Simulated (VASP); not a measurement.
Calculation: PBEsol GGA, VASP's PBE PAW potentials (set 64) (plane waves; VASP 6.6.1).

VASP input:

File KPOINTS:
```
Automatic mesh
0
Gamma
5 8 1
0 0 0
```

INCAR:
```
SYSTEM = BN(100) slab
PREC = Normal; ENCUT = 450; LREAL = Auto
LASPH = .TRUE.
EDIFF = 1E-6; NELM = 100; NELMIN = 4
ALGO = Normal
ISMEAR = 0; SIGMA = 0.05
GGA = PS
LWAVE = .FALSE.; LCHARG = .FALSE.; LORBIT = 11
LVHAR = .TRUE.
DIPOL = 0.5 0.5 0.5
LDIPOL = .TRUE.; IDIPOL = 3
```

### POSCAR
```
BN(100) slab
1.0
  4.2049088984   0.0000000000   0.0000000000
  0.0000000000   2.5423924485   0.0000000000
  0.0000000000   0.0000000000  25.9641320325
B N
10 10
Cart
  0.1229507406   0.0000000000  17.5276567038
  2.0759464319   1.2711962242  17.1229874637
  0.0197073038   1.2711962242  15.5295085453
  2.0950591901   0.0000000000  14.8266418953
  0.0027998121   0.0000000000  13.3469001944
  2.1052542613   1.2711962242  12.6172318381
  4.1975136393   1.2711962242  11.1374901372
  2.1221617530   0.0000000000  10.4346234872
  4.1784008811   0.0000000000   8.8411445688
  2.2254051898   1.2711962242   8.4364753287
  1.5036482041   0.0000000000  17.6963020836
  3.6486919537   1.2711962242  17.1082685322
  1.5741603643   1.2711962242  15.5399893618
  3.6757493541   0.0000000000  14.8321197793
  1.5753086265   0.0000000000  13.3409892417
  3.6777630757   1.2711962242  12.6231427908
  1.5732949049   1.2711962242  11.1320122532
  3.6766148135   0.0000000000  10.4241426707
  1.5462375045   0.0000000000   8.8558635003
  3.6061026533   1.2711962242   8.2678299489
```

POTCAR, in this order: B N (PBE.64 set). Program: vasp_std. Read from the step before: WAVECAR.

The resulting files:

### OUTCAR
```
 ion  position               nearest neighbor table
   1  0.029  0.000  0.675-  11 1.39  12 1.50  12 1.50
   2  0.494  0.500  0.659-  11 1.51  11 1.51  12 1.57  13 1.66
   3  0.005  0.500  0.598-  14 1.55  14 1.55  13 1.55  12 1.68
   4  0.498  0.000  0.571-  13 1.55  13 1.55  15 1.57  14 1.58
   5  0.001  0.000  0.514-  16 1.56  16 1.56  15 1.57  14 1.58
   6  0.501  0.500  0.486-  15 1.56  15 1.56  16 1.57  17 1.58
   7  0.998  0.500  0.429-  18 1.55  18 1.55  16 1.57  17 1.58
   8  0.505  0.000  0.402-  17 1.55  17 1.55  18 1.55  19 1.68
   9  0.994  0.000  0.341-  20 1.51  20 1.51  19 1.57  18 1.66
  10  0.529  0.500  0.325-  20 1.39  19 1.50  19 1.50
  11  0.358  0.000  0.682-   1 1.39   2 1.51   2 1.51
  12  0.868  0.500  0.659-   1 1.50   1 1.50   2 1.57   3 1.68
  13  0.374  0.500  0.599-   4 1.55   4 1.55   3 1.55   2 1.66
  14  0.874  0.000  0.571-   3 1.55   3 1.55   5 1.58   4 1.58
  15  0.375  0.000  0.514-   6 1.56   6 1.56   5 1.57   4 1.57
  16  0.875  0.500  0.486-   5 1.56   5 1.56   6 1.57   7 1.57
  17  0.374  0.500  0.429-   8 1.55   8 1.55   6 1.58   7 1.58
  18  0.874  0.000  0.401-   7 1.55   7 1.55   8 1.55   9 1.66
  19  0.368  0.000  0.341-  10 1.50  10 1.50   9 1.57   8 1.68
  20  0.858  0.500  0.318-  10 1.39   9 1.51   9 1.51
  LATTYP: Found a simple orthorhombic cell.
 ALAT       =     2.5423924485
 B/A-ratio  =     1.6539181041
 C/A-ratio  =    10.2124800000
 Subroutine PRICEL returns:
 Original cell was already a primitive cell.
 Subroutine GETGRP returns: Found  4 space group operations
The static configuration has the point symmetry C_1h.
 The point group associated with its full space group is C_2v.
The dynamic configuration has the point symmetry C_1h.
 Subroutine INISYM returns: Found  4 space group operations
 Subroutine IBZKPT returns following result:
 Found     15 irreducible k-points:

 Following reciprocal coordinates:
            Coordinates               Weight
  0.000000  0.000000  0.000000      1.000000
  0.200000  0.000000  0.000000      2.000000
  0.400000  0.000000  0.000000      2.000000
...
```

OSZICAR:
```
       N       E                     dE             d eps       ncg     rms          rms(c)
DAV:   1    -0.180100076080E+03   -0.18010E+03   -0.63982E-06  1746   0.176E-02    0.305E-03
DAV:   2    -0.180100075761E+03    0.31832E-06   -0.10194E-06  1113   0.720E-03    0.157E-03
DAV:   3    -0.180100075680E+03    0.81021E-07   -0.80183E-07  1128   0.537E-03    0.736E-04
DAV:   4    -0.180100075686E+03   -0.59881E-08   -0.21823E-07  1071   0.287E-03
   1 F= -.18010008E+03 E0= -.18010008E+03  d E =-.431089E-14
```

### OUTCAR
```
------------------------ aborting loop because EDIFF is reached ----------------------------------------
  FORCE on cell =-STRESS in cart. coord.  units (eV):
  Direction    XX          YY          ZZ          XY          YZ          ZX
  --------------------------------------------------------------------------------------
  Total       -0.1318787     -0.0856670     -1.5924618      0.0000000      0.0000000      0.0000000
  in kB       -0.7612238     -0.4944829     -9.1919281      0.0000000      0.0000000      0.0000000
  external PRESSURE =      -3.4825449 kB  Pullay stress =       0.0000000 kB
  volume of cell :      277.57
      direct lattice vectors                 reciprocal lattice vectors
     4.204908898  0.000000000  0.000000000     0.237817281  0.000000000  0.000000000
     0.000000000  2.542392448  0.000000000     0.000000000  0.393330306  0.000000000
     0.000000000  0.000000000 25.964132033     0.000000000  0.000000000  0.038514671
 POSITION                                       TOTAL-FORCE (eV/Angst)
 -----------------------------------------------------------------------------------
      0.12295      0.00000     17.52766         0.011790      0.000000     -0.000538
      2.07595      1.27120     17.12299         0.000391      0.000000     -0.023947
      0.01971      1.27120     15.52951        -0.000831      0.000000      0.015599
      2.09506      0.00000     14.82664         0.006101      0.000000     -0.007073
      0.00280      0.00000     13.34690         0.000113      0.000000      0.013674
      2.10525      1.27120     12.61723         0.000113      0.000000     -0.013674
      4.19751      1.27120     11.13749         0.006101      0.000000      0.007073
      2.12216      0.00000     10.43462        -0.000831      0.000000     -0.015599
      4.17840      0.00000      8.84114         0.000391      0.000000      0.023947
      2.22541      1.27120      8.43648         0.011790      0.000000      0.000538
      1.50365      0.00000     17.69630        -0.012717      0.000000     -0.002624
      3.64869      1.27120     17.10827        -0.006991      0.000000     -0.010145
      1.57416      1.27120     15.53999         0.001858      0.000000      0.005881
      3.67575      0.00000     14.83212         0.002543      0.000000      0.019906
      1.57531      0.00000     13.34099        -0.002258      0.000000     -0.002996
      3.67776      1.27120     12.62314        -0.002258      0.000000      0.002996
      1.57329      1.27120     11.13201         0.002543      0.000000     -0.019906
      3.67661      0.00000     10.42414         0.001858      0.000000     -0.005881
      1.54624      0.00000      8.85586        -0.006991      0.000000      0.010145
      3.60610      1.27120      8.26783        -0.012717      0.000000      0.002624
 -----------------------------------------------------------------------------------
    total drift:                                0.013846     -0.000000     -0.000007
  FREE ENERGIE OF THE ION-ELECTRON SYSTEM (eV)
  ---------------------------------------------------
  free  energy   TOTEN  =      -180.1000756863 eV

  energy  without entropy=     -180.1000756863  energy(sigma->0) =     -180.10007569

 total charge

# of ion       s       p       d       tot
------------------------------------------
    1        0.738   1.411   0.000   2.148
    2        0.679   1.355   0.000   2.033
    3        0.672   1.324   0.000   1.996
    4        0.678   1.367   0.000   2.044
    5        0.675   1.358   0.000   2.034
    6        0.675   1.358   0.000   2.034
    7        0.678   1.367   0.000   2.044
    8        0.672   1.324   0.000   1.996
    9        0.679   1.355   0.000   2.033
   10        0.738   1.411   0.000   2.148
   11        1.230   2.747   0.000   3.977
   12        1.219   2.725   0.000   3.944
   13        1.218   2.726   0.000   3.944
   14        1.215   2.737   0.000   3.952
   15        1.215   2.742   0.000   3.957
   16        1.215   2.742   0.000   3.957
   17        1.215   2.737   0.000   3.952
   18        1.218   2.726   0.000   3.944
   19        1.219   2.725   0.000   3.944
   20        1.230   2.747   0.000   3.977
--------------------------------------------------
tot         19.074  40.982   0.000  60.056
```
(Selected blocks of OUTCAR.)

At this cut-off the stress carries a Pulay error, which pulls relaxed volumes low.

The cell is a thin slab with vacuum, built from BN (wurtzite, a metastable high-pressure form): (100) face.
